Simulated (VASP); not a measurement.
All values below come from LDA (Ceperley-Alder, Perdew-Zunger) with spin-orbit coupling, VASP's LDA PAW potentials (set 64) (plane waves; VASP).

VASP ran on this input.

### POSCAR
```
PbI2
1
    2.2308741373    -3.8639874996     0.0000000000
    2.2308741373     3.8639874996     0.0000000000
    0.0000000000     0.0000000000     6.8161076382
Pb I
1 2
Direct
  0.0000000000   0.0000000000   0.0000000000
  0.3333330000   0.6666670000   0.2744545269
  0.6666670000   0.3333330000   0.7255454731
```

File KPOINTS_OPT:
```
k-points along high-symmetry lines
5
Line-mode
Reciprocal
  0.000000   0.000000   0.000000 ! GAMMA
  0.500000  -0.000000   0.000000 ! M

  0.500000  -0.000000   0.000000 ! M
  0.333333   0.333333   0.000000 ! K

  0.333333   0.333333   0.000000 ! K
  0.000000   0.000000   0.000000 ! GAMMA

  0.000000   0.000000   0.000000 ! GAMMA
  0.000000   0.000000   0.500000 ! A

  0.000000   0.000000   0.500000 ! A
  0.500000  -0.000000   0.500000 ! L

  0.500000  -0.000000   0.500000 ! L
  0.333333   0.333333   0.500000 ! H

  0.333333   0.333333   0.500000 ! H
  0.000000   0.000000   0.500000 ! A

  0.500000  -0.000000   0.500000 ! L
  0.500000  -0.000000   0.000000 ! M

  0.333333   0.333333   0.500000 ! H
  0.333333   0.333333   0.000000 ! K
```

File KPOINTS:
```
Automatic mesh
0
Gamma
5 5 3
0 0 0
```

**INCAR**
```
LWAVE  =  .False.
LREAL  =  .False.
ENCUT  =  400   # plane-wave cut-off (eV)
PREC  =  Accurate
LSORBIT  =  .True.
LMAXMIX  =  4
GGA_COMPAT  =  .False.
SYSTEM  =  PbI2
LASPH  =  .True.
ALGO  =  Normal
LCHARG  =  .False.
EDIFF  =  1E-6   # SCF stop (eV)
MAGMOM  =  9*0
SIGMA  =  0.05
NELM  =  100   # most electronic steps
ISMEAR  =  0   # Gaussian
```

POTCAR, in this order: Pb_d I (LDA.64 set). Program: vasp_ncl.

### Question
Predict the energy per atom (σ→0), band gap (over mesh and band path).

### Answer

The energy per atom (σ→0) comes out as -3.581 eV/atom and the band gap (over mesh and band path) is 1.25 eV.

### OSZICAR
```
...
DAV:  11    -0.107417973087E+02   -0.25853E-05   -0.21812E-05  1140   0.483E-02    0.208E-02
DAV:  12    -0.107417992184E+02   -0.19097E-05   -0.40342E-06   856   0.175E-02    0.987E-03
DAV:  13    -0.107417998715E+02   -0.65309E-06   -0.40472E-07   524   0.650E-03
   1 F= -.10741800E+02 E0= -.10741800E+02  d E =-.745183E-16  mag=     0.0000     0.0000    -0.0000
       N       E                     dE             ncg
       N       E                     dE             ncg
       N       E                     dE             ncg
       N       E                     dE             ncg
```

The compound is PbI2 in the 1T layered structure. It was relaxed first, which changed the volume by -7 %.
